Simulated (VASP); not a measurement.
Computed with PBEsol GGA, VASP's PBE PAW potentials (set 64) (plane waves; VASP 6.6.1).

The input files of a VASP run:

File POSCAR:
```
Sn
1
    0.0000000000     3.2680742294     3.2680742294
    3.2680742294    -0.0000000000     3.2680742294
    3.2680742294     3.2680742294    -0.0000000000
Sn
2
Direct
  0.0000000000   0.0000000000   0.0000000000
  0.2500000000   0.2500000000   0.2500000000
```

File KPOINTS:
```
Regular mesh
0
G
  11 11 11
```

### INCAR
```
SYSTEM=Sn
PREC=Accurate; ENCUT=520; LREAL=.False.
LASPH=.True.
EDIFF=1E-7; NELM=100; ALGO=Normal
LMAXMIX=4
ISMEAR=-5
GGA=PS
ISIF=2
LWAVE=.False.; LCHARG=.True.; LORBIT=11
NEDOS=601
```

POTCAR, in this order: Sn_d (PBE.64 set). Program: vasp_std.

Problem. What will the output report for the number of irreducible k-points (NKPTS), largest plane-wave count, number of space-group operations, FFT grid (NGX, NGY, NGZ)?

Solution. 
- number of irreducible k-points (NKPTS): 56
- largest plane-wave count: 1893
- number of space-group operations: 48
- FFT grid (NGX, NGY, NGZ): 36 × 36 × 36

The compound is Sn in the diamond structure, grey tin, stable below 13 °C. It was relaxed first.
